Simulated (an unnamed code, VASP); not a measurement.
## TaN (TaN(320) slab): VASP beside the unnamed code

Aim: how closely do two programs agree when they are given the same cell, functional and k mesh? Of the first pair: The structure shown is the start of the unnamed-code relaxation below; VASP solves that cell, so the two are compared at the walk's first step.

Calculated with the unnamed code; plane waves, with VASP 6.6.1 beside it; PBE.

**1. Set-up**

The cell holds 44 atoms: 22 N and 22 Ta. Its edges and angles: a = 4.420 Å, b = 8.269 Å, c = 27.872 Å, α = 90.0°, β = 90.0°, γ = 105.5°. It derives from TaN. Slab of TaN cut on (3 2 0), 12.9 A thick, 1 x 1 surface cells, both faces free; (so at first; earlier steps may have moved the atoms). Lattice constants are starting values near those of PBE. Vacuum lies along c.

Structure file:

```xyz
44
Lattice="4.4200 0.0000 0.0000 -2.2100 7.9683 0.0000 0.0000 0.0000 27.8718" Properties=species:S:1:pos:R:3
N     2.2100    6.7424    7.5000
N     2.2100    3.6777    8.1129
N     2.2100    0.6129    8.7258
N     0.0000    5.5165    9.3387
N     0.0000    2.4518    9.9519
N     2.2100    7.3553   10.5648
N     2.2100    4.2906   11.1777
N     2.2100    1.2259   11.7906
N     0.0000    6.1294   12.4035
N     0.0000    3.0647   13.0164
N     0.0000    0.0000   13.6293
N     2.2100    4.9035   14.2425
N     2.2100    1.8388   14.8554
N     0.0000    6.7424   15.4683
N     0.0000    3.6777   16.0812
N     0.0000    0.6129   16.6941
N     2.2100    5.5165   17.3070
N     2.2100    2.4518   17.9199
N     0.0000    7.3553   18.5331
N     0.0000    4.2906   19.1460
N     0.0000    1.2259   19.7589
N     2.2100    6.1294   20.3718
Ta    0.0000    6.7424    7.5000
Ta    0.0000    3.6777    8.1129
Ta    0.0000    0.6129    8.7258
Ta    2.2100    5.5165    9.3387
Ta    2.2100    2.4518    9.9519
Ta    0.0000    7.3553   10.5648
Ta    0.0000    4.2906   11.1777
Ta    0.0000    1.2259   11.7906
Ta    2.2100    6.1294   12.4035
Ta    2.2100    3.0647   13.0164
Ta    2.2100    0.0000   13.6293
Ta    0.0000    4.9035   14.2425
Ta    0.0000    1.8388   14.8554
Ta    2.2100    6.7424   15.4683
Ta    2.2100    3.6777   16.0812
Ta    2.2100    0.6129   16.6941
Ta    0.0000    5.5165   17.3070
Ta    0.0000    2.4518   17.9199
Ta    2.2100    7.3553   18.5331
Ta    2.2100    4.2906   19.1460
Ta    2.2100    1.2259   19.7589
Ta    0.0000    6.1294   20.3718
```

**2. The unnamed code: relaxation, PBE**

The unnamed code runs on its default PAW (the set named soft_2) files.

The two programs are compared at the cell with which this relaxation starts, whose forces are those of its first step.

input.yaml

```yaml
crystal:
  lattice:
    - [4.42, 0.0, 0.0]
    - [-2.21, 7.96827, 0.0]
    - [0.0, 0.0, 27.87182]
  atoms:
    - { symbol: "N", position: [0.92308, 0.84615, 0.26909] }
    - { symbol: Ta, position: [0.42308, 0.84615, 0.26909] }
    - { symbol: Ta, position: [0.23077, 0.46154, 0.29108] }
    - { symbol: "N", position: [0.73077, 0.46154, 0.29108] }
    - { symbol: "N", position: [0.53846, 0.07692, 0.31307] }
    - { symbol: Ta, position: [0.03846, 0.07692, 0.31307] }
    - { symbol: Ta, position: [0.84615, 0.69231, 0.33506] }
    - { symbol: "N", position: [0.34615, 0.69231, 0.33506] }
    - { symbol: "N", position: [0.15385, 0.30769, 0.35706] }
    - { symbol: Ta, position: [0.65385, 0.30769, 0.35706] }
    - { symbol: Ta, position: [0.46154, 0.92308, 0.37905] }
    - { symbol: "N", position: [0.96154, 0.92308, 0.37905] }
    - { symbol: "N", position: [0.76923, 0.53846, 0.40104] }
    - { symbol: Ta, position: [0.26923, 0.53846, 0.40104] }
    - { symbol: Ta, position: [0.07692, 0.15385, 0.42303] }
    - { symbol: "N", position: [0.57692, 0.15385, 0.42303] }
    - { symbol: "N", position: [0.38462, 0.76923, 0.44502] }
    - { symbol: Ta, position: [0.88462, 0.76923, 0.44502] }
    - { symbol: Ta, position: [0.69231, 0.38462, 0.46701] }
    - { symbol: "N", position: [0.19231, 0.38462, 0.46701] }
    - { symbol: "N", position: [0.0, 0.0, 0.489] }
    - { symbol: Ta, position: [0.5, 0.0, 0.489] }
    - { symbol: Ta, position: [0.30769, 0.61538, 0.511] }
    - { symbol: "N", position: [0.80769, 0.61538, 0.511] }
    - { symbol: "N", position: [0.61538, 0.23077, 0.53299] }
    - { symbol: Ta, position: [0.11538, 0.23077, 0.53299] }
    - { symbol: Ta, position: [0.92308, 0.84615, 0.55498] }
    - { symbol: "N", position: [0.42308, 0.84615, 0.55498] }
    - { symbol: "N", position: [0.23077, 0.46154, 0.57697] }
    - { symbol: Ta, position: [0.73077, 0.46154, 0.57697] }
    - { symbol: Ta, position: [0.53846, 0.07692, 0.59896] }
    - { symbol: "N", position: [0.03846, 0.07692, 0.59896] }
    - { symbol: "N", position: [0.84615, 0.69231, 0.62095] }
    - { symbol: Ta, position: [0.34615, 0.69231, 0.62095] }
    - { symbol: Ta, position: [0.15385, 0.30769, 0.64294] }
    - { symbol: "N", position: [0.65385, 0.30769, 0.64294] }
    - { symbol: "N", position: [0.46154, 0.92308, 0.66494] }
    - { symbol: Ta, position: [0.96154, 0.92308, 0.66494] }
    - { symbol: Ta, position: [0.76923, 0.53846, 0.68693] }
    - { symbol: "N", position: [0.26923, 0.53846, 0.68693] }
    - { symbol: "N", position: [0.07692, 0.15385, 0.70892] }
    - { symbol: Ta, position: [0.57692, 0.15385, 0.70892] }
    - { symbol: Ta, position: [0.38462, 0.76923, 0.73091] }
    - { symbol: "N", position: [0.88462, 0.76923, 0.73091] }
kpoints:
  mp_grid: { grid: [6, 3, 1] }
hamiltonian:
  xc: pbe
scf:
  occupations: { method: fermi_dirac, width: 0.1 }
output:
  forces: true
relax:
  f_tol: 0.05
  max_steps: 120
```

The run is started by

```bash
> dft run input.yaml --threads 6 --pin off --max-ram 102400MiB --backend cuda --events-out ev --progress --plain --runs-dir out
```

Numbers of over 12 decimals in the logs are rounded to 6 here.

Log:

```text
Warning: the atoms were moved onto the symmetric positions of the space group found under crystal.symmetry.tolerance 1.0e-5 (fractional; no operation is sought that the atoms, as they stand in a round, miss by more than twice it, and no atom is moved by as much as it), and the run uses the moved positions. Before a round's move an operation carried an atom to 5.56e-5 Å from where it should land, the largest such dist [...]
Warning: crystal.symmetry: narrowed to the stabiliser of the k-point mesh — unitary ops 4 → 2; excluded 2 operations that carry a point of the 6×3×1 mesh (shift [0, 0, 0]) off the mesh (the run samples exactly the mesh kpoints.mp_grid names, as under crystal.symmetry.detect: false, and its converged state has the mesh's symmetry, not the crystal's; ε∞, the Born charges and the force constants of a linear response (`dielectric:` by the response, `phonons.method: dfpt`) are averaged over those of the crystal's operations that the state keeps within a tolerance, where `mesh_tensors`, `unaveraged_element` or `gamma_mean_max_change_ev_ang2` stands beside them; [rest of the remark cut]
Engine: dft, x86_64-unknown-linux-gnu
Pseudopotentials: kind: paw
Pseudopotential: N, paw, valence charge 5, recommended cutoff 420 eV (normal), N.paw
Pseudopotential: Ta, paw, valence charge 13, recommended cutoff 420 eV (normal), Ta.paw
Functional definition: PBE
  parameter kappa = 0.804
  parameter beta = 0.066725
[...]
concurrent solve slots: 5 of 6 are kept, ahead of what memory takes: no pass of the eigensolver takes more rounds on 5
device memory: the entry about to start is reckoned to put 13.1 GiB (of the 13.8 GiB reckoned in all, the device holds 0.7 GiB already) on a device that reports 77.8 GiB free
GPU FFT provider: cuFFT
GPU libraries: cuBLAS 13.8.2, cuFFT 12.4.0, cuSOLVER 12.3.4
GPU buffer pool allocated for 345600 grid points (all kernels)
GPU transforms: local potential and band sums: pruned to the plane-wave sphere, on 30×60×192
SCF iter   1: F=—  HF=-226988.372071 eV  |F-HF|=—  |Δ(HF+E_count)|=         —  Δρ=2.60e-3  dr2=5.13e-2  ethr=1.68e-4  ⟨swp⟩=2.5  Hψ=4478  notcnv=0  defer=3
preconditioner: auto → LDOS  [metal: Δε(μ)=0.013 eV  Ē_g=8.942 eV  σ=0.100 eV  W_gap=0.03  n_scr=208 (ndim 8)  ℏωp=17.6 eV  f_vac=0.457  D(μ)=18.51/eV (n_scr^D=100)  β→1.0]
SCF iter   2: F=—  HF=-226988.361438 eV  |F-HF|=—  |Δ(HF+E_count)|=   1.06e-2  Δρ=8.89e-4  dr2=8.01e-3  ethr=1.30e-5  ⟨swp⟩=3.5  Hψ=5762  notcnv=0  defer=3
SCF iter   3: F=—  HF=-226988.361181 eV  |F-HF|=—  |Δ(HF+E_count)|=   2.57e-4  Δρ=1.98e-4  dr2=5.58e-4  ethr=2.02e-6  ⟨swp⟩=2.2  Hψ=4090  notcnv=0  defer=3
SCF iter   4: F=—  HF=-226988.359152 eV  |F-HF|=—  |Δ(HF+E_count)|=   2.03e-3  Δρ=4.57e-5  dr2=3.01e-5  ethr=1.41e-7  ⟨swp⟩=3.1  Hψ=4990  notcnv=0  defer=3
SCF iter   5: F=—  HF=-226988.361107 eV  |F-HF|=—  |Δ(HF+E_count)|=   1.95e-3  Δρ=1.51e-5  dr2=3.94e-6  ethr=7.59e-9  ⟨swp⟩=2.5  Hψ=4623  notcnv=0  defer=3
SCF iter   6: F=—  HF=-226988.361108 eV  |F-HF|=—  |Δ(HF+E_count)|=   1.74e-6  Δρ=5.57e-6  dr2=6.32e-7  ethr=9.96e-10  ⟨swp⟩=3.3  Hψ=5142  notcnv=0  defer=3
SCF iter   7: F=-226988.361109 eV  HF=-226988.361109 eV  |F-HF|=2.80e-8  |Δ(HF+E_count)|=   3.90e-7  Δρ=1.56e-6  dr2=4.38e-8  ethr=2.53e-11  ⟨swp⟩=3.3  Hψ=10931  notcnv=0
SCF 11 converged in 7 iterations: F = -226988.361109 eV  dr2 = 4.38e-8
relax step  11: F+E_penalty+E_count = -226988.36110868 eV  Δ(F+E_penalty+E_count) = -7.788e-3 eV  max|allowed force component| = 1.951e-2 eV/Å  Δτ_max = 0.0354 Å  (7 SCF iters, accepted)
SCF converged after 7 iterations
Free energy (F): -226988.361109 eV
Harris-Foulkes:  -226988.361109 eV  (|F-HF|=2.80e-8)
Internal energy: -226987.749757 eV  (E = F + TS)
E sigma→0 (E₀):  -226988.055433 eV
Entropy (-TS):   -0.611352 eV (-13.894 meV/atom)
Fermi energy:    8.153072 eV
--- Per-component energies (eV) ---
  E_band       = -6101.773886
  E_kinetic    = 10944.456842
  E_local      = -503095.971297  (includes V_loc(G=0)·N_el)
  E_nonlocal   = 1315.872619
  E_hartree    = 246912.615718
  E_xc         = -6136.474058
  E_vxc        = -6181.930930  (∫ρ·V_xc dr)
  E_paw        = -187526.476489  (= ΣΔE_a)
  E_vpaw       = -2909.493694  (= ΣTr[D̂ρ^β])
  E_aug_tail   = 0.004969  (compensation charges beyond the density's cutoff)
  E_ewald      = 210598.221940
  E_smearing   = -0.611352  (= −TS)
  E_closure    = -0.000000  (closes the sum)
  Σ components = -226988.361109   (vs F -226988.361109, Δ=0.00e0)
--- Forces (eV/Å), atoms counted from 1 ---
  atom   1  N      0.00871644     0.00246741     0.00271023
  atom   2  Ta    -0.00701164     0.00340793    -0.00340723
  atom   3  Ta     0.01161340     0.00723220    -0.00520524
  atom   4  N     -0.00448330    -0.00936876    -0.00110333
  atom   5  N      0.00493787    -0.00683098    -0.00587192
  atom   6  Ta    -0.00738520     0.00477806    -0.01293716
  atom   7  Ta     0.00024564     0.00457471     0.00161996
  atom   8  N     -0.00439565     0.00163743    -0.00095906
  atom   9  N      0.00510963     0.00956477     0.01114165
  atom  10  Ta    -0.00133834    -0.01555046     0.00006940
  atom  11  Ta    -0.00069249    -0.00208732    -0.01531547
  atom  12  N      0.00080031     0.00369686     0.00902662
  atom  13  N     -0.00301230     0.00310401    -0.01315052
  atom  14  Ta     0.00399834     0.01617473    -0.00138233
  atom  15  Ta    -0.00804619    -0.00034841     0.00074623
  atom  16  N      0.00136181     0.01022280    -0.01539236
  atom  17  N     -0.00580272     0.00391263    -0.01313823
  atom  18  Ta     0.00773742    -0.00112688    -0.01044710
  atom  19  Ta    -0.00420098    -0.01395974     0.01951210
  atom  20  N      0.00210933     0.00361236     0.00449426
  atom  21  N     -0.00165228     0.01127909    -0.00565914
  atom  22  Ta     0.00610117     0.00115622    -0.00197443
  atom  23  Ta    -0.00610117    -0.00115622     0.00197443
  atom  24  N      0.00165228    -0.01127909     0.00565914
[...]
atom  37  N      0.00439565    -0.00163743     0.00095906
  atom  38  Ta    -0.00024564    -0.00457471    -0.00161996
  atom  39  Ta     0.00738520    -0.00477806     0.01293716
  atom  40  N     -0.00493787     0.00683098     0.00587192
  atom  41  N      0.00448330     0.00936876     0.00110333
  atom  42  Ta    -0.01161340    -0.00723220     0.00520524
  atom  43  Ta     0.00701164    -0.00340793     0.00340723
  atom  44  N     -0.00871644    -0.00246741    -0.00271023
  max |Σ_I F_I| component: 9.54e-18 eV/Å
--- Relaxed structure (11 steps of the walk, 11 accepted, 0 SCFs on fresh bases) ---
  F+E_penalty+E_count = -226988.36110868 eV   max|allowed force component| = 1.951e-2 eV/Å
  atoms:
    - { symbol: N, position: [0.934604, 0.874928, 0.267897] }
    - { symbol: Ta, position: [0.428430, 0.862140, 0.277694] }
    - { symbol: Ta, position: [0.231938, 0.469667, 0.293619] }
    - { symbol: N, position: [0.727194, 0.460508, 0.288252] }
    - { symbol: N, position: [0.548927, 0.102861, 0.303597] }
    - { symbol: Ta, position: [0.039352, 0.083526, 0.313321] }
    - { symbol: Ta, position: [0.842980, 0.689521, 0.323457] }
    - { symbol: N, position: [0.345715, 0.694700, 0.337048] }
    - { symbol: N, position: [0.161147, 0.329833, 0.355893] }
    - { symbol: Ta, position: [0.647767, 0.302870, 0.352038] }
    - { symbol: Ta, position: [0.471270, 0.946157, 0.374532] }
    - { symbol: N, position: [0.962911, 0.930620, 0.379810] }
    - { symbol: N, position: [0.774214, 0.552261, 0.392844] }
    - { symbol: Ta, position: [0.272327, 0.547601, 0.405656] }
    - { symbol: Ta, position: [0.088940, 0.176576, 0.419884] }
    - { symbol: N, position: [0.575899, 0.152232, 0.426291] }
    - { symbol: N, position: [0.388300, 0.790319, 0.439674] }
    - { symbol: Ta, position: [0.872729, 0.757921, 0.446732] }
    - { symbol: Ta, position: [0.700606, 0.401064, 0.461720] }
    - { symbol: N, position: [0.190494, 0.381070, 0.472383] }
    - { symbol: N, position: [-0.000500545, 0.00838173, 0.483657] }
    - { symbol: Ta, position: [0.488927, -0.011812, 0.492159] }
    - { symbol: Ta, position: [0.318765, 0.627197, 0.507841] }
    - { symbol: N, position: [0.808193, 0.607003, 0.516343] }
    - { symbol: N, position: [0.617199, 0.234315, 0.527617] }
    - { symbol: Ta, position: [0.107087, 0.214321, 0.538280] }
    - { symbol: Ta, position: [0.934964, 0.857464, 0.553268] }
    - { symbol: N, position: [0.419393, 0.825066, 0.560326] }
    - { symbol: N, position: [0.231794, 0.463153, 0.573709] }
    - { symbol: Ta, position: [0.718753, 0.438808, 0.580116] }
    - { symbol: Ta, position: [0.535366, 0.067783, 0.594344] }
    - { symbol: N, position: [0.033479, 0.063124, 0.607156] }
    - { symbol: N, position: [0.844782, 0.684765, 0.620190] }
    - { symbol: Ta, position: [0.336423, 0.669228, 0.625468] }
    - { symbol: Ta, position: [0.159926, 0.312514, 0.647962] }
    - { symbol: N, position: [0.646546, 0.285551, 0.644107] }
    - { symbol: N, position: [0.461977, 0.920684, 0.662952] }
    - { symbol: Ta, position: [0.964713, 0.925863, 0.676543] }
    - { symbol: Ta, position: [0.768341, 0.531859, 0.686679] }
    - { symbol: N, position: [0.258766, 0.512524, 0.696403] }
    - { symbol: N, position: [0.080499, 0.154876, 0.711748] }
    - { symbol: Ta, position: [0.575755, 0.145718, 0.706381] }
    - { symbol: Ta, position: [0.379262, 0.753244, 0.722306] }
    - { symbol: N, position: [0.873089, 0.740456, 0.732103] }
```

Wall time 28 s (1 × NVIDIA H100 80GB HBM3 with 6 threads of AMD EPYC 7R13 (Zen 3), shared host); peak memory 1.2 GiB.

The column dr2 measures how far the density is from self-consistency, as an energy; F and HF (Harris–Foulkes) agree once it is small.

[end of part 1 of 2]

[Lines on the potential files, build, host, timing and source positions are cut from VASP's logs without a mark.]

[Logs are printed without paths, hosts, clocks, repeated set-up lines and the standing remarks that a program may print on its own settings, such as how far it seeks lower states.]

[Hosts, paths, dates, database ids (printed as entryN), source tags and the programs' standing remarks are cut or masked in the printed files.]

[VASP runs that did not converge can be left out without a line of their own.]
